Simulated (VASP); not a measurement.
These are PBE GGA with D4 dispersion, VASP's PBE PAW potentials (set 64) (plane waves; VASP 6.6.1) values and carry that method's errors.

VASP input:

### KPOINTS
```
Automatic mesh
0
Gamma
10 10 10
0 0 0
```

INCAR:
```
SYSTEM = HgSe
PREC = Accurate
ENCUT = 520
EDIFF = 1E-7
NELM = 100
ALGO = Normal
LREAL = .FALSE.
LASPH = .TRUE.
ISMEAR = 1
SIGMA = 0.1
GGA = PE
IVDW = 13
LMAXMIX = 6
LWAVE = .FALSE.
LCHARG = .FALSE.
ISIF = 2
```

### POSCAR
```
HgSe
6.0568460
  0.0000000000   0.4999999737   0.4999999737
  0.4999999737   0.0000000000   0.4999999737
  0.4999999737   0.4999999737   0.0000000000
Hg Se
1 1
Cart
  0.0000000000   0.0000000000   0.0000000000
  0.2499999869   0.2499999869   0.2499999869
```

POTCAR, in this order: Hg Se (PBE.64 set). Program: vasp_std.

Output of the run:

### OSZICAR
```
       N       E                     dE             d eps       ncg     rms          rms(c)
DAV:   1     0.115419081203E+03    0.11542E+03   -0.86539E+03  1230   0.123E+03
DAV:   2     0.646190762503E+00   -0.11477E+03   -0.10900E+03  1342   0.282E+02
DAV:   3    -0.427283190347E+01   -0.49190E+01   -0.49003E+01  1507   0.603E+01
DAV:   4    -0.429909245581E+01   -0.26261E-01   -0.26257E-01  1297   0.450E+00
DAV:   5    -0.429924257669E+01   -0.15012E-03   -0.15012E-03  1487   0.319E-01    0.870E+00
DAV:   6    -0.400224041058E+01    0.29700E+00   -0.61752E-01  1770   0.123E+01    0.658E+00
DAV:   7    -0.399103573190E+01    0.11205E-01   -0.14414E-01  1317   0.320E+00    0.277E+00
DAV:   8    -0.399009492325E+01    0.94081E-03   -0.19114E-02  1272   0.204E+00    0.242E-01
DAV:   9    -0.398990430733E+01    0.19062E-03   -0.23302E-03  1402   0.785E-01    0.101E-01
DAV:  10    -0.398990617135E+01   -0.18640E-05   -0.20058E-04  1287   0.215E-01    0.323E-02
DAV:  11    -0.398992187934E+01   -0.15708E-04   -0.52438E-05  1247   0.844E-02    0.163E-02
DAV:  12    -0.398991970454E+01    0.21748E-05   -0.13949E-05  1442   0.608E-02    0.542E-03
DAV:  13    -0.398991998061E+01   -0.27607E-06   -0.15148E-06  1227   0.829E-03    0.239E-03
DAV:  14    -0.398991991269E+01    0.67916E-07   -0.17629E-07  1111   0.522E-03
   1 F= -.46949972E+01 E0= -.46950686E+01  d E =0.214085E-03
```

File OUTCAR:
```
------------------------ aborting loop because EDIFF is reached ----------------------------------------
  Edisp (eV):   -0.70508
  FORCE on cell =-STRESS in cart. coord.  units (eV):
  Direction    XX          YY          ZZ          XY          YZ          ZX
  --------------------------------------------------------------------------------------
  Total       1.21743     1.21743     1.21743     0.00000    -0.00000    -0.00000
  in kB      35.11352    35.11352    35.11352     0.00000    -0.00000    -0.00000
  external pressure =       35.11 kB  Pullay stress =        0.00 kB
  volume of cell :       55.55
      direct lattice vectors                 reciprocal lattice vectors
     0.000000000  3.028422841  3.028422841    -0.165102440  0.165102440  0.165102440
     3.028422841  0.000000000  3.028422841     0.165102440 -0.165102440  0.165102440
     3.028422841  3.028422841  0.000000000     0.165102440  0.165102440 -0.165102440
  FREE ENERGIE OF THE ION-ELECTRON SYSTEM (eV)
  ---------------------------------------------------
  free  energy   TOTEN  =        -4.6949972278 eV

  energy  without entropy=       -4.6952113133  energy(sigma->0) =       -4.69506859
```
(Selected blocks of OUTCAR.)

### OUTCAR
```
 val. band max:        1.7644669669   @ k =   0.1000   0.0000   0.0000

 cond. band min:       1.8721779466   @ k =   0.0000   0.0000   0.0000


 Fermi energy:         1.8627426169

 k-point     1 :       0.0000    0.0000    0.0000
  band No.  band energies     occupation
      1     -11.6866      2.00000
      2      -5.3787      2.00000
      3      -5.3787      2.00000
      4      -5.3787      2.00000
      5      -4.6124      2.00000
      6      -4.6124      2.00000
      7       0.9505      2.00000
      8       1.8722      0.84109
      9       1.8722      0.84109
     10       1.8722      0.84109
     11       7.3458      0.00000
     12       7.3458      0.00000
     13       7.3458      0.00000

 k-point     2 :       0.1000    0.0000    0.0000
  band No.  band energies     occupation
      1     -11.6422      2.00000
      2      -5.3620      2.00000
      3      -5.3581      2.00000
      4      -5.3581      2.00000
      5      -4.6143      2.00000
      6      -4.6143      2.00000
      7       0.2760      2.00000
      8       1.7645      2.04649
      9       1.7645      2.04649
     10       2.3531     -0.00000
     11       7.0863      0.00000
     12       7.4938      0.00000
     13       7.4938      0.00000

 k-point     3 :       0.2000    0.0000    0.0000
  band No.  band energies     occupation
      1     -11.5233      2.00000
      2      -5.3068      2.00000
      3      -5.3068      2.00000
      4      -5.2865      2.00000
      5      -4.6141      2.00000
      6      -4.6141      2.00000
      7      -0.8288      2.00000
      8       1.4990      2.00000
      9       1.4990      2.00000
     10       2.8347     -0.00000
     11       7.0320      0.00000
     12       7.8159      0.00000
     13       7.8159      0.00000

 k-point     4 :       0.3000    0.0000    0.0000
  band No.  band energies     occupation
      1     -11.3713      2.00000
      2      -5.2510      2.00000
      3      -5.2510      2.00000
...
```

Unless said otherwise, spin-orbit coupling is left out, though it shifts the bands of the heavy elements here.

The compound is HgSe in the zinc blende structure. This cell is one point of a volume scan, at 0.94 of the reference volume.
